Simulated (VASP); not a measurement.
Calculation: PBE GGA, VASP's PBE PAW potentials (set 64) (plane waves; VASP).

VASP input:

POSCAR:
```
InP(110) slab
1
    5.9581624584     0.0000000000     0.0000000000
    0.0000000000     4.2130572751    -0.0000000000
   -0.0000000000    -0.0000000000    32.0775154578
In P
8 8
Direct
  0.0000000000   0.0000000000   0.7298450000
  0.5000000000   0.5000000000   0.6641750000
  0.0000000000   0.0000000000   0.5985050000
  0.5000000000   0.5000000000   0.5328350000
  0.0000000000   0.0000000000   0.4671650000
  0.5000000000   0.5000000000   0.4014950000
  0.0000000000   0.0000000000   0.3358250000
  0.5000000000   0.5000000000   0.2701550000
  0.2500000000   0.0000000000   0.6641750000
  0.7500000000   0.5000000000   0.7298450000
  0.2500000000   0.0000000000   0.5328350000
  0.7500000000   0.5000000000   0.5985050000
  0.2500000000   0.0000000000   0.4014950000
  0.7500000000   0.5000000000   0.4671650000
  0.2500000000   0.0000000000   0.2701550000
  0.7500000000   0.5000000000   0.3358250000
```

INCAR:
```
SYSTEM = InP(110) slab
PREC = Normal
ENCUT = 400
EDIFF = 1E-5
NELM = 100
ALGO = Normal
LREAL = .FALSE.
LASPH = .TRUE.
ISMEAR = 0
SIGMA = 0.05
GGA = PE
LMAXMIX = 4
LWAVE = .TRUE.
LCHARG = .FALSE.
NELMIN = 4
LDIPOL = .TRUE.
IDIPOL = 3
DIPOL = 0.5 0.5 0.5
IBRION = 2
ISIF = 2
NSW = 50
EDIFFG = -0.03
```

**KPOINTS**
```
Automatic mesh
0
Gamma
4 5 1
0 0 0
```

POTCAR, in this order: In_d P (PBE.64 set). Program: vasp_std.

Output of the run:

File OUTCAR:
```
 ion  position               nearest neighbor table
   1  0.000  0.000  0.730-  10 2.58  10 2.58   9 2.58
   2  0.500  0.500  0.664-   9 2.58   9 2.58  12 2.58  10 2.58
   3  0.000  0.000  0.599-  12 2.58  12 2.58   9 2.58  11 2.58
   4  0.500  0.500  0.533-  11 2.58  11 2.58  14 2.58  12 2.58
   5  0.000  0.000  0.467-  14 2.58  14 2.58  11 2.58  13 2.58
   6  0.500  0.500  0.401-  13 2.58  13 2.58  16 2.58  14 2.58
   7  0.000  0.000  0.336-  16 2.58  16 2.58  13 2.58  15 2.58
   8  0.500  0.500  0.270-  15 2.58  15 2.58  16 2.58
   9  0.250  0.000  0.664-   2 2.58   2 2.58   3 2.58   1 2.58
  10  0.750  0.500  0.730-   1 2.58   1 2.58   2 2.58
  11  0.250  0.000  0.533-   4 2.58   4 2.58   5 2.58   3 2.58
  12  0.750  0.500  0.599-   3 2.58   3 2.58   2 2.58   4 2.58
  13  0.250  0.000  0.401-   6 2.58   6 2.58   7 2.58   5 2.58
  14  0.750  0.500  0.467-   5 2.58   5 2.58   4 2.58   6 2.58
  15  0.250  0.000  0.270-   8 2.58   8 2.58   7 2.58
  16  0.750  0.500  0.336-   7 2.58   7 2.58   8 2.58   6 2.58
  LATTYP: Found a simple orthorhombic cell.
 ALAT       =     4.2130572751
 B/A-ratio  =     1.4142134961
 C/A-ratio  =     7.6138332245
 Subroutine PRICEL returns:
 Original cell was already a primitive cell.
 Subroutine GETGRP returns: Found  4 space group operations
The static configuration has the point symmetry C_1h.
 The point group associated with its full space group is C_2v.
The dynamic configuration has the point symmetry C_1h.
 Subroutine INISYM returns: Found  4 space group operations
 Subroutine IBZKPT returns following result:
 Found      9 irreducible k-points:

 Following reciprocal coordinates:
            Coordinates               Weight
  0.000000  0.000000  0.000000      1.000000
  0.250000  0.000000  0.000000      2.000000
  0.500000  0.000000  0.000000      1.000000
  0.000000  0.200000  0.000000      2.000000
  0.250000  0.200000  0.000000      4.000000
  0.500000  0.200000  0.000000      2.000000
  0.000000  0.400000  0.000000      2.000000
...
```

File OSZICAR:
```
...
DAV:   1    -0.653577248554E+02    0.18566E-02   -0.50226E+00  1624   0.680E+00    0.692E-01
DAV:   2    -0.653735814870E+02   -0.15857E-01   -0.17059E-01  2368   0.217E+00    0.222E-01
DAV:   3    -0.653734752956E+02    0.10619E-03   -0.39247E-03  2090   0.439E-01    0.188E-01
DAV:   4    -0.653734502058E+02    0.25090E-04   -0.53519E-04  2080   0.131E-01    0.135E-01
DAV:   5    -0.653734426251E+02    0.75807E-05   -0.33867E-05  1338   0.591E-02
   8 F= -.65373443E+02 E0= -.65373443E+02  d E =-.138613E-01
       N       E                     dE             d eps       ncg     rms          rms(c)
DAV:   1    -0.653658652191E+02    0.75850E-02   -0.47253E+00  1636   0.659E+00    0.650E-01
DAV:   2    -0.653801981865E+02   -0.14333E-01   -0.15358E-01  2368   0.203E+00    0.209E-01
DAV:   3    -0.653801469087E+02    0.51278E-04   -0.35851E-03  2098   0.403E-01    0.181E-01
DAV:   4    -0.653801311204E+02    0.15788E-04   -0.45312E-04  2008   0.119E-01    0.129E-01
DAV:   5    -0.653801267285E+02    0.43919E-05   -0.32935E-05  1282   0.605E-02
   9 F= -.65380127E+02 E0= -.65380127E+02  d E =-.205454E-01
       N       E                     dE             d eps       ncg     rms          rms(c)
DAV:   1    -0.653787046422E+02    0.14265E-02   -0.83132E-01  1644   0.276E+00    0.253E-01
DAV:   2    -0.653809431571E+02   -0.22385E-02   -0.23580E-02  2368   0.726E-01    0.751E-02
DAV:   3    -0.653809535809E+02   -0.10424E-04   -0.51923E-04  1820   0.108E-01    0.692E-02
DAV:   4    -0.653809534611E+02    0.11984E-06   -0.62200E-05  1544   0.339E-02
  10 F= -.65380953E+02 E0= -.65380953E+02  d E =-.213721E-01
       N       E                     dE             d eps       ncg     rms          rms(c)
DAV:   1    -0.653641876847E+02    0.16766E-01   -0.90414E+00  1814   0.883E+00    0.926E-01
DAV:   2    -0.653909127244E+02   -0.26725E-01   -0.28830E-01  2344   0.288E+00    0.353E-01
DAV:   3    -0.653907826679E+02    0.13006E-03   -0.60553E-03  2120   0.874E-01    0.267E-01
DAV:   4    -0.653907398599E+02    0.42808E-04   -0.11349E-03  2264   0.208E-01    0.201E-01
DAV:   5    -0.653907363754E+02    0.34846E-05   -0.93714E-05  1960   0.599E-02
  11 F= -.65390736E+02 E0= -.65390736E+02  d E =-.978291E-02
       N       E                     dE             d eps       ncg     rms          rms(c)
DAV:   1    -0.653875414860E+02    0.31984E-02   -0.21689E+00  1842   0.431E+00    0.392E-01
DAV:   2    -0.653923348047E+02   -0.47933E-02   -0.50047E-02  2328   0.109E+00    0.118E-01
DAV:   3    -0.653924395748E+02   -0.10477E-03   -0.13665E-03  2016   0.183E-01    0.104E-01
DAV:   4    -0.653924414308E+02   -0.18560E-05   -0.82412E-05  1928   0.468E-02
  12 F= -.65392441E+02 E0= -.65392441E+02  d E =-.114880E-01
       N       E                     dE             d eps       ncg     rms          rms(c)
DAV:   1    -0.653921456350E+02    0.29394E-03   -0.19570E-01  1842   0.128E+00    0.860E-02
DAV:   2    -0.653925542430E+02   -0.40861E-03   -0.42410E-03  2344   0.316E-01    0.566E-02
DAV:   3    -0.653925671430E+02   -0.12900E-04   -0.14178E-04  1882   0.642E-02    0.504E-02
DAV:   4    -0.653925692889E+02   -0.21459E-05   -0.71807E-06   936   0.179E-02
  13 F= -.65392569E+02 E0= -.65392569E+02  d E =-.116158E-01
       N       E                     dE             d eps       ncg     rms          rms(c)
DAV:   1    -0.653888443691E+02    0.37228E-02   -0.26532E+00  1660   0.490E+00    0.467E-01
DAV:   2    -0.653964592603E+02   -0.76149E-02   -0.80990E-02  2368   0.145E+00    0.147E-01
DAV:   3    -0.653963983415E+02    0.60919E-04   -0.15466E-03  2432   0.362E-01    0.134E-01
DAV:   4    -0.653963890367E+02    0.93047E-05   -0.24016E-04  1984   0.857E-02    0.931E-02
DAV:   5    -0.653963856337E+02    0.34030E-05   -0.16427E-05  1016   0.289E-02
  14 F= -.65396386E+02 E0= -.65396386E+02  d E =-.381634E-02
       N       E                     dE             d eps       ncg     rms          rms(c)
DAV:   1    -0.653955481808E+02    0.84086E-03   -0.67526E-01  1666   0.246E+00    0.222E-01
DAV:   2    -0.653972824509E+02   -0.17343E-02   -0.18089E-02  2376   0.629E-01    0.619E-02
DAV:   3    -0.653972878495E+02   -0.53986E-05   -0.33595E-04  2282   0.900E-02    0.623E-02
DAV:   4    -0.653972865461E+02    0.13034E-05   -0.27848E-05  1168   0.321E-02
  15 F= -.65397287E+02 E0= -.65397287E+02  d E =-.471726E-02
       N       E                     dE             d eps       ncg     rms          rms(c)
DAV:   1    -0.653894435276E+02    0.78443E-02   -0.26937E+00  1666   0.494E+00    0.456E-01
DAV:   2    -0.653971192022E+02   -0.76757E-02   -0.81546E-02  2376   0.144E+00    0.155E-01
DAV:   3    -0.653970589541E+02    0.60248E-04   -0.15203E-03  2432   0.319E-01    0.141E-01
DAV:   4    -0.653970478121E+02    0.11142E-04   -0.22491E-04  1976   0.866E-02    0.976E-02
DAV:   5    -0.653970436312E+02    0.41809E-05   -0.19027E-05  1120   0.368E-02
  16 F= -.65397044E+02 E0= -.65397044E+02  d E =-.447434E-02
       N       E                     dE             d eps       ncg     rms          rms(c)
DAV:   1    -0.653945792228E+02    0.24686E-02   -0.11109E+00  1666   0.317E+00    0.278E-01
DAV:   2    -0.653975212117E+02   -0.29420E-02   -0.30716E-02  2376   0.832E-01    0.863E-02
DAV:   3    -0.653975233830E+02   -0.21714E-05   -0.64118E-04  2320   0.138E-01    0.864E-02
DAV:   4    -0.653975178087E+02    0.55744E-05   -0.42943E-05  1344   0.387E-02
  17 F= -.65397518E+02 E0= -.65397518E+02  d E =-.494852E-02
       N       E                     dE             d eps       ncg     rms          rms(c)
DAV:   1    -0.653921758825E+02    0.53475E-02   -0.28562E+00  1682   0.502E+00    0.495E-01
DAV:   2    -0.654000731714E+02   -0.78973E-02   -0.83210E-02  2368   0.145E+00    0.142E-01
DAV:   3    -0.654000277391E+02    0.45432E-04   -0.15218E-03  2410   0.315E-01    0.131E-01
DAV:   4    -0.654000171727E+02    0.10566E-04   -0.20901E-04  2024   0.811E-02    0.904E-02
DAV:   5    -0.654000138863E+02    0.32864E-05   -0.12515E-05   936   0.305E-02
  18 F= -.65400014E+02 E0= -.65400014E+02  d E =-.249608E-02
       N       E                     dE             d eps       ncg     rms          rms(c)
DAV:   1    -0.653987623542E+02    0.12548E-02   -0.70009E-01  1682   0.248E+00    0.223E-01
DAV:   2    -0.654004881350E+02   -0.17258E-02   -0.17808E-02  2368   0.617E-01    0.601E-02
DAV:   3    -0.654004930362E+02   -0.49011E-05   -0.29894E-04  2224   0.973E-02    0.624E-02
DAV:   4    -0.654004920856E+02    0.95060E-06   -0.29551E-05  1080   0.276E-02
  19 F= -.65400492E+02 E0= -.65400492E+02  d E =-.297428E-02
       N       E                     dE             d eps       ncg     rms          rms(c)
DAV:   1    -0.654002691225E+02    0.22391E-03   -0.11261E-01  1682   0.993E-01    0.793E-02
DAV:   2    -0.654005454843E+02   -0.27636E-03   -0.28402E-03  2368   0.252E-01    0.314E-02
DAV:   3    -0.654005465174E+02   -0.10332E-05   -0.48624E-05  1450   0.422E-02    0.289E-02
DAV:   4    -0.654005465317E+02   -0.14221E-07   -0.84792E-06   894   0.142E-02
  20 F= -.65400547E+02 E0= -.65400547E+02  d E =-.302872E-02
       N       E                     dE             d eps       ncg     rms          rms(c)
DAV:   1    -0.653984823675E+02    0.20641E-02   -0.73173E-01  1548   0.260E+00    0.300E-01
DAV:   2    -0.654016414908E+02   -0.31591E-02   -0.33723E-02  2376   0.842E-01    0.870E-02
DAV:   3    -0.654015686609E+02    0.72830E-04   -0.66146E-04  2116   0.127E-01    0.802E-02
DAV:   4    -0.654015504636E+02    0.18197E-04   -0.13492E-04  1848   0.541E-02    0.472E-02
DAV:   5    -0.654015462806E+02    0.41830E-05   -0.24787E-05  1208   0.334E-02
  21 F= -.65401546E+02 E0= -.65401546E+02  d E =-.999749E-03
```

OUTCAR:
```
------------------------ aborting loop because EDIFF is reached ----------------------------------------
  FORCE on cell =-STRESS in cart. coord.  units (eV):
  Direction    XX          YY          ZZ          XY          YZ          ZX
  --------------------------------------------------------------------------------------
  Total       -1.0308932     -1.7495829     -0.5639197      0.0000000      0.0000000      0.0000000
  in kB       -2.0512275     -3.4812457     -1.1220635      0.0000000      0.0000000      0.0000000
  external PRESSURE =      -2.2181789 kB  Pullay stress =       0.0000000 kB
  volume of cell :      805.21
      direct lattice vectors                 reciprocal lattice vectors
     5.958162458  0.000000000  0.000000000     0.167836981  0.000000000  0.000000000
     0.000000000  4.213057275  0.000000000     0.000000000  0.237357324  0.000000000
     0.000000000  0.000000000 32.077515458     0.000000000  0.000000000  0.031174484
  FREE ENERGIE OF THE ION-ELECTRON SYSTEM (eV)
  ---------------------------------------------------
  free  energy   TOTEN  =       -65.4015462806 eV

  energy  without entropy=      -65.4015462806  energy(sigma->0) =      -65.40154628

 reached required accuracy - stopping structural energy minimisation
```
(Selected blocks of OUTCAR.)

CONTCAR:
```
InP(110) slab
   1.00000000000000
     5.9581624584000004    0.0000000000000000    0.0000000000000000
     0.0000000000000000    4.2130572750999997    0.0000000000000000
     0.0000000000000000    0.0000000000000000   32.0775154577999970
  In              P
     8     8
Direct
     0.9444486131754569    0.0000000000000000    0.7162573362581013
     0.5146680421346311    0.5000000000000000    0.6679041085278288
     0.0107139602410108    0.0000000000000000    0.5973466616212751
     0.5109716019108652    0.5000000000000000    0.5339869703301384
     0.0109716019108652    0.0000000000000000    0.4660130296698615
     0.5107139602410111    0.5000000000000000    0.4026533383787247
     0.0146680421346311    0.0000000000000000    0.3320958914721713
     0.4444486131754567    0.5000000000000000    0.2837426637418986
     0.2642248727359540    0.0000000000000000    0.6635341232566413
     0.7355093726432361    0.5000000000000000    0.7375339825486090
     0.2609281584800060    0.0000000000000000    0.5320016152557077
     0.7585353786788402    0.5000000000000000    0.5999487406704662
     0.2585353786788400    0.0000000000000000    0.4000512593295335
     0.7609281584800058    0.5000000000000000    0.4679983847442923
     0.2355093726432362    0.0000000000000000    0.2624660174513908
     0.7642248727359540    0.5000000000000000    0.3364658767433588
```

OUTCAR:
```
 val. band max:        0.0034245042   @ k =   0.0000   0.0000   0.0000

 cond. band min:       0.8744571536   @ k =   0.0000   0.0000   0.0000


 Fermi energy:         0.2459838460

 k-point     1 :       0.0000    0.0000    0.0000
  band No.  band energies     occupation
      1     -14.3321      2.00000
      2     -14.3321      2.00000
      3     -14.2433      2.00000
      4     -14.2392      2.00000
      5     -14.2090      2.00000
      6     -14.1799      2.00000
      7     -14.1751      2.00000
      8     -14.1689      2.00000
      9     -14.1689      2.00000
     10     -14.1636      2.00000
     11     -14.1303      2.00000
     12     -14.1046      2.00000
     13     -14.1002      2.00000
     14     -14.1002      2.00000
     15     -14.0853      2.00000
     16     -14.0691      2.00000
     17     -14.0675      2.00000
     18     -14.0525      2.00000
     19     -14.0524      2.00000
     20     -14.0431      2.00000
     21     -14.0319      2.00000
     22     -14.0226      2.00000
     23     -14.0128      2.00000
     24     -14.0030      2.00000
     25     -13.9898      2.00000
     26     -13.9892      2.00000
     27     -13.9866      2.00000
     28     -13.9804      2.00000
     29     -13.9790      2.00000
     30     -13.9685      2.00000
     31     -13.9585      2.00000
     32     -13.9554      2.00000
     33     -13.9504      2.00000
     34     -13.9453      2.00000
     35     -13.9452      2.00000
     36     -13.9282      2.00000
     37     -13.9223      2.00000
     38     -13.9211      2.00000
     39     -13.9085      2.00000
     40     -13.9077      2.00000
     41     -11.0580      2.00000
     42     -10.7892      2.00000
     43     -10.3727      2.00000
     44      -9.8185      2.00000
     45      -9.3674      2.00000
     46      -9.0892      2.00000
     47      -8.9756      2.00000
     48      -8.9709      2.00000
     49      -5.4683      2.00000
     50      -5.3291      2.00000
     51      -5.0234      2.00000
...
```

Unless said otherwise, spin-orbit coupling is left out, though it shifts the bands of the heavy elements here.

The cell is a thin slab with vacuum, built from InP (zinc blende): (110) face.
